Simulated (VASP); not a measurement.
These are PBEsol GGA, VASP's PBE PAW potentials (set 64) (plane waves; VASP 6.6.1) values and carry that method's errors.

Input for VASP

### POSCAR
```
TlI
1.0
  4.1338023872   0.0000000000   0.0000000000
  0.0000000000   4.1338023872   0.0000000000
  0.0000000000   0.0000000000   4.1338023872
Tl I
1 1
Cartesian
  0.0000000000   0.0000000000   0.0000000000
  2.0669011936   2.0669011936   2.0669011936
```

KPOINTS:
```
Automatic mesh
0
Gamma
12 12 12
0 0 0
```

**INCAR**
```
# general
SYSTEM =TlI
PREC   =Accurate
ENCUT  =400
LREAL  =.False.
LASPH  =.True.
NBANDS =42

# electronic loop
EDIFF  =1E-7
NELM   =100
ALGO   =Normal
LMAXMIX=4

# smearing
ISMEAR =0
SIGMA  =0.01

# functional
GGA    =PS

# output
LWAVE  =.False.
LCHARG =.False.
NEDOS  =1001

# other
LOPTICS=.True.
CSHIFT =0.1
```

POTCAR, in this order: Tl_d I (PBE.64 set). Program: vasp_std.

The run wrote:

OSZICAR:
```
       N       E                     dE             d eps       ncg     rms          rms(c)
DAV:   1     0.112057482148E+03    0.11206E+03   -0.66070E+03  7224   0.326E+02
DAV:   2    -0.113437032923E+01   -0.11319E+03   -0.10645E+03  8476   0.121E+02
DAV:   3    -0.560479549257E+01   -0.44704E+01   -0.44344E+01  8780   0.207E+01
DAV:   4    -0.564252293933E+01   -0.37727E-01   -0.37715E-01  8288   0.204E+00
DAV:   5    -0.564317336022E+01   -0.65042E-03   -0.65039E-03  8634   0.257E-01    0.292E+00
DAV:   6    -0.553611211132E+01    0.10706E+00   -0.82303E-02  8314   0.864E-01    0.187E+00
DAV:   7    -0.552099603762E+01    0.15116E-01   -0.37070E-02  8748   0.512E-01    0.771E-01
DAV:   8    -0.552098135277E+01    0.14685E-04   -0.42954E-03  8058   0.205E-01    0.721E-02
DAV:   9    -0.552100609846E+01   -0.24746E-04   -0.13643E-04  8568   0.331E-02    0.429E-02
DAV:  10    -0.552102580412E+01   -0.19706E-04   -0.18115E-05  8650   0.146E-02    0.166E-02
DAV:  11    -0.552102772181E+01   -0.19177E-05   -0.61975E-06  8328   0.881E-03    0.538E-03
DAV:  12    -0.552102762748E+01    0.94326E-07   -0.82951E-07  8264   0.258E-03
   1 F= -.55210276E+01 E0= -.55210276E+01  d E =-.183846E-12
 imaginary and real dielectric function
```

File OUTCAR:
```
------------------------ aborting loop because EDIFF is reached ----------------------------------------
  FORCE on cell =-STRESS in cart. coord.  units (eV):
  Direction    XX          YY          ZZ          XY          YZ          ZX
  --------------------------------------------------------------------------------------
  Total        0.0048794      0.0048794      0.0048794      0.0000000      0.0000000     -0.0000000
  in kB        0.1106704      0.1106704      0.1106704      0.0000000      0.0000000     -0.0000000
  external PRESSURE =       0.1106704 kB  Pullay stress =       0.0000000 kB
  volume of cell :       70.64
      direct lattice vectors                 reciprocal lattice vectors
     4.133802387  0.000000000  0.000000000     0.241908032  0.000000000  0.000000000
     0.000000000  4.133802387  0.000000000     0.000000000  0.241908032  0.000000000
     0.000000000  0.000000000  4.133802387     0.000000000  0.000000000  0.241908032
 POSITION                                       TOTAL-FORCE (eV/Angst)
 -----------------------------------------------------------------------------------
      0.00000      0.00000      0.00000         0.000000      0.000000      0.000000
      2.06690      2.06690      2.06690         0.000000      0.000000      0.000000
 -----------------------------------------------------------------------------------
    total drift:                               -0.000000      0.000000      0.000000
  FREE ENERGIE OF THE ION-ELECTRON SYSTEM (eV)
  ---------------------------------------------------
  free  energy   TOTEN  =        -5.5210276275 eV

  energy  without entropy=       -5.5210276275  energy(sigma->0) =       -5.52102763

 plasma frequency squared (from intraband transitions) (eV^2)
  --------------------------------------------------------------------------------------
       0.000      -0.000       0.000
       0.000       0.000       0.000
      -0.000       0.000       0.000

 plasma frequency squared (from interband transitions, int dw w eps(2)(w)) (eV^2)
  --------------------------------------------------------------------------------------
     326.664       0.000      -0.000       0.000      -0.000      -0.000
      -0.000      -0.000     326.664       0.000      -0.000       0.000
      -0.000       0.000      -0.000      -0.000     326.664       0.000
```
(Selected blocks of OUTCAR.)

OUTCAR:
```
 val. band max:        3.7756170919   @ k =   0.1667   0.1667   0.1667

 cond. band min:       5.1213456360   @ k =   0.5000   0.5000   0.5000


 Fermi energy:         3.8189436006

 k-point     1 :       0.0000    0.0000    0.0000
  band No.  band energies     occupation
      1      -8.2974      2.00000
      2      -6.5313      2.00000
      3      -6.5313      2.00000
      4      -6.4057      2.00000
      5      -6.4057      2.00000
      6      -6.4057      2.00000
      7      -0.7889      2.00000
      8       2.6147      2.00000
      9       2.6147      2.00000
     10       2.6147      2.00000
     11       9.3112      0.00000
     12       9.3112      0.00000
     13      10.3831      0.00000
     14      10.3831      0.00000
     15      10.3831      0.00000
     16      14.1282      0.00000
     17      15.4852      0.00000
     18      15.4852      0.00000
     19      15.4852      0.00000
     20      16.7123      0.00000
     21      16.7123      0.00000
     22      16.7123      0.00000
     23      17.9105      0.00000
     24      17.9105      0.00000
     25      21.6347      0.00000
     26      22.6444      0.00000
     27      22.6444      0.00000
     28      22.6444      0.00000
     29      25.2621      0.00000
     30      25.2621      0.00000
     31      25.2621      0.00000
     32      27.3777      0.00000
     33      29.2058      0.00000
     34      29.2058      0.00000
     35      29.2058      0.00000
     36      30.2204      0.00000
     37      30.2204      0.00000
     38      32.7358      0.00000
     39      32.7358      0.00000
     40      32.7358      0.00000
     41      34.7803      0.00000
     42      35.9976      0.00000

 k-point     2 :       0.0833    0.0000    0.0000
  band No.  band energies     occupation
      1      -8.2728      2.00000
      2      -6.5308      2.00000
      3      -6.5246      2.00000
      4      -6.4090      2.00000
      5      -6.4090      2.00000
      6      -6.4054      2.00000
...
```

Unless said otherwise, spin-orbit coupling is left out, though it shifts the bands of the heavy elements here.

The structure comes from a computed database's TlI entry (Pm-3m); how it stands against other phases isn't given here. It was relaxed first, which changed the volume by -7 %.
